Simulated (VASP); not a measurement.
These are PBE GGA, VASP's PBE PAW potentials (set 64) (plane waves; VASP) values and carry that method's errors.

VASP ran on this input.

**KPOINTS_OPT**
```
k-points along high-symmetry lines
10
Line-mode
Reciprocal
  0.000000   0.000000   0.000000 ! GAMMA
  0.500000   0.000000   0.500000 ! X

  0.500000   0.000000   0.500000 ! X
  0.625000   0.250000   0.625000 ! U

  0.375000   0.375000   0.750000 ! K
  0.000000   0.000000   0.000000 ! GAMMA

  0.000000   0.000000   0.000000 ! GAMMA
  0.500000   0.500000   0.500000 ! L

  0.500000   0.500000   0.500000 ! L
  0.500000   0.250000   0.750000 ! W

  0.500000   0.250000   0.750000 ! W
  0.500000   0.000000   0.500000 ! X
```

POSCAR:
```
Cu
1
    0.0000000000     1.7765520000     1.7765520000
    1.7765520000     0.0000000000     1.7765520000
    1.7765520000     1.7765520000     0.0000000000
Cu
1
Direct
  0.0000000000   0.0000000000   0.0000000000
```

**KPOINTS**
```
Automatic mesh
0
Gamma
21 21 21
0 0 0
```

### INCAR
```
! general
SYSTEM =Cu
PREC   =Accurate
ENCUT  =300
LREAL  =.FALSE.
LASPH  =.TRUE.

! electronic loop
EDIFF  =1E-6
NELM   =100   ! most electronic steps
ALGO   =Normal   ! blocked Davidson
LMAXMIX=4

! smearing
ISMEAR =-1
SIGMA  =0.1   ! width (eV)

! functional
GGA    =PE   ! PBE

! ions
ISIF   =2   ! forces and stress, cell fixed

! output
LWAVE  =.FALSE.
LCHARG =.FALSE.
```

POTCAR, in this order: Cu (PBE.64 set). Program: vasp_std.

At this cut-off the stress carries a Pulay error, which pulls relaxed volumes low.

Predict the energy per atom (σ→0), pressure, band gap (over mesh and band path).

The energy per atom (σ→0) is -3.701 eV/atom. The band gap (over mesh and band path) is none (metal, semimetal or under 0.01 eV). The pressure is 8.04 GPa.

File OSZICAR:
```
...
DAV:   7    -0.371970181326E+01    0.32511E+00   -0.23800E+00  5473   0.337E+01    0.629E-01
DAV:   8    -0.370701351780E+01    0.12688E-01   -0.45854E-03  6747   0.886E-01    0.262E-01
DAV:   9    -0.370578470858E+01    0.12288E-02   -0.82518E-03  5716   0.186E+00    0.273E-02
DAV:  10    -0.370578987275E+01   -0.51642E-05   -0.25928E-05  7464   0.967E-02    0.847E-03
DAV:  11    -0.370578830806E+01    0.15647E-05   -0.12186E-06  3645   0.228E-02    0.211E-04
DAV:  12    -0.370578845059E+01   -0.14253E-06   -0.37281E-08  2775   0.238E-03
   1 F= -.37057885E+01 E0= -.37005633E+01  d E =-.104503E-01
       N       E                     dE             ncg
```

The structure comes from a computed database's Cu entry; how it stands against other phases isn't given here. The cell was not relaxed at this level.
